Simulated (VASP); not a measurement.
Given:

```
CaCo2P2
1.0
   -1.90052     1.90052     4.70615
    1.90052    -1.90052     4.70615
    1.90052     1.90052    -4.70615
Ca Co P
1 2 2
Direct
  0.00000   0.00000   0.00000
  0.25000   0.75000   0.50000
  0.75000   0.25000   0.50000
  0.62990   0.62990   0.00000
  0.37010   0.37010   0.00000
```

All values below come from PBEsol GGA, VASP's PBE PAW potentials (set 64) (plane waves; VASP 6.6.1). Numerical set-up: 400 eV cut-off, 13×13×13 Γ-centred mesh, tetrahedra with Blöchl corrections, potentials Ca_sv Co P.

The cores are frozen, which limits the accuracy of field gradients. The run starts from parallel moments of 0.5 μB on both Co atoms; the final moments aren't given. The compound's known order, ferromagnetic Co layers stacked antiferromagnetically, doesn't fit in this one-layer cell.

### Question
Give the principal components of the electric field gradient (V/Å²) and the asymmetry η at each nucleus.

### Answer

| atom | Vxx | Vyy | Vzz | η |
|---|---|---|---|---|
| Ca1 | 5.5 | 5.5 | -11.1 | 0.00 |
| Co2 | 5.8 | 5.8 | -11.6 | 0.00 |
| Co3 | 5.8 | 5.8 | -11.6 | 0.00 |
| P4 | -26.8 | -26.8 | 53.6 | 0.00 |
| P5 | -26.8 | -26.8 | 53.6 | 0.00 |

The structure comes from a computed database's CaCo2P2 entry (I4/mmm); how it stands against other phases isn't given here. It was relaxed first.
